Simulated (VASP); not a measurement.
Calculation: MS2 meta-GGA, VASP's PBE PAW potentials (set 64) (plane waves; VASP).

VASP ran on this input.

POSCAR:
```
Cr
1
    2.8276362024     0.0000000000     0.0000000000
    0.0000000000     2.8276362024     0.0000000000
    0.0000000000     0.0000000000     2.8276362024
Cr
2
Direct
  0.0000000000   0.0000000000   0.0000000000
  0.5000000000   0.5000000000   0.5000000000
```

### KPOINTS
```
Automatic mesh
0
Gamma
13 13 13
0 0 0
```

INCAR:
```
LORBIT = 10
LMIXTAU = T
LASPH = T
ISIF = 2
ALGO = Normal
EDIFF = 1E-7
PREC = Accurate
NELM = 100
LCHARG = F
METAGGA = MS2
SYSTEM = Cr
SIGMA = 0.1
MAGMOM = 2.0 -2.0
LREAL = F
ENCUT = 520
ISPIN = 2
LWAVE = F
LMAXMIX = 4
ISMEAR = 1   ! Methfessel-Paxton
```

POTCAR, in this order: Cr_pv (PBE.64 set). Program: vasp_std.

Output of the run:

File OSZICAR:
```
       N       E                     dE             d eps       ncg     rms          rms(c)
DAV:   1     0.212592879107E+03    0.21259E+03   -0.13835E+04  5416   0.178E+03
DAV:   2    -0.354891512053E+02   -0.24808E+03   -0.24634E+03  5520   0.505E+02
DAV:   3    -0.439075444732E+02   -0.84184E+01   -0.83492E+01  7064   0.105E+02
DAV:   4    -0.440396611394E+02   -0.13212E+00   -0.13209E+00  6680   0.130E+01
DAV:   5    -0.440422177705E+02   -0.25566E-02   -0.25566E-02  7736   0.138E+00    0.298E+01
DAV:   6    -0.291249501715E+02    0.14917E+02   -0.77819E+01  5968   0.107E+02    0.145E+01
DAV:   7    -0.275102857092E+02    0.16147E+01   -0.83122E+00  5456   0.405E+01    0.713E+00
DAV:   8    -0.275635366827E+02   -0.53251E-01   -0.28838E-01  9600   0.444E+00    0.826E+00
DAV:   9    -0.275275438111E+02    0.35993E-01   -0.38226E-02  7376   0.144E+00    0.104E+01
DAV:  10    -0.276669648266E+02   -0.13942E+00   -0.65381E-01  7944   0.584E+00    0.212E+00
DAV:  11    -0.276691827354E+02   -0.22179E-02   -0.11949E-02  6360   0.123E+00    0.123E+00
DAV:  12    -0.276689360605E+02    0.24667E-03   -0.46327E-03  7576   0.692E-01    0.254E-01
DAV:  13    -0.276689725214E+02   -0.36461E-04   -0.17447E-04  6992   0.133E-01    0.113E-01
DAV:  14    -0.276690182526E+02   -0.45731E-04   -0.38126E-05  7528   0.693E-02    0.364E-02
DAV:  15    -0.276690140125E+02    0.42401E-05   -0.53602E-06  8384   0.200E-02    0.465E-02
DAV:  16    -0.276690218020E+02   -0.77895E-05   -0.40954E-06  6304   0.220E-02    0.978E-03
DAV:  17    -0.276690234198E+02   -0.16177E-05   -0.57179E-07  6360   0.741E-03    0.174E-03
DAV:  18    -0.276690268107E+02   -0.33909E-05   -0.11092E-07  3016   0.439E-03    0.948E-04
DAV:  19    -0.276690271093E+02   -0.29857E-06   -0.12503E-08  2928   0.971E-04    0.536E-04
DAV:  20    -0.276690273355E+02   -0.22622E-06   -0.28206E-09  2832   0.536E-04    0.944E-05
DAV:  21    -0.276690275021E+02   -0.16659E-06   -0.13008E-09  2816   0.260E-04    0.999E-05
DAV:  22    -0.276690275023E+02   -0.23738E-09   -0.53945E-10  2800   0.173E-04
   1 F= -.27669028E+02 E0= -.27669201E+02  d E =0.519635E-03  mag=    -0.0000
```

**OUTCAR**
```
------------------------ aborting loop because EDIFF is reached ----------------------------------------
  FORCE on cell =-STRESS in cart. coord.  units (eV):
  Direction    XX          YY          ZZ          XY          YZ          ZX
  --------------------------------------------------------------------------------------
  Total        1.8517787      1.8517787      1.8517787     -0.0000000      0.0000000      0.0000000
  in kB      131.2287729    131.2287729    131.2287729     -0.0000000      0.0000000      0.0000000
  external PRESSURE =     131.2287729 kB  Pullay stress =       0.0000000 kB
  volume of cell :       22.61
      direct lattice vectors                 reciprocal lattice vectors
     2.827636202  0.000000000  0.000000000     0.353652284  0.000000000  0.000000000
     0.000000000  2.827636202  0.000000000     0.000000000  0.353652284  0.000000000
     0.000000000  0.000000000  2.827636202     0.000000000  0.000000000  0.353652284
 POSITION                                       TOTAL-FORCE (eV/Angst)
 -----------------------------------------------------------------------------------
      0.00000      0.00000      0.00000         0.000000      0.000000      0.000000
      1.41382      1.41382      1.41382        -0.000000     -0.000000     -0.000000
 -----------------------------------------------------------------------------------
    total drift:                                0.000000      0.000000     -0.000000
  FREE ENERGIE OF THE ION-ELECTRON SYSTEM (eV)
  ---------------------------------------------------
  free  energy   TOTEN  =       -27.6690275023 eV

  energy  without entropy=      -27.6695471374  energy(sigma->0) =      -27.66920071

 total charge

# of ion       s       p       d       tot
------------------------------------------
    1        1.012   6.439   4.194  11.646
    2        1.012   6.439   4.194  11.646
--------------------------------------------------
tot          2.025  12.878   8.389  23.291

 magnetization (x)

# of ion       s       p       d       tot
------------------------------------------
    1        0.128   0.025   1.601   1.754
    2       -0.128  -0.025  -1.601  -1.754
--------------------------------------------------
tot          0.000   0.000   0.000   0.000
```
(Selected blocks of OUTCAR.)

The compound is Cr in the bcc, AFM order structure. This cell is one point of a volume scan, at 0.94 of the reference volume.
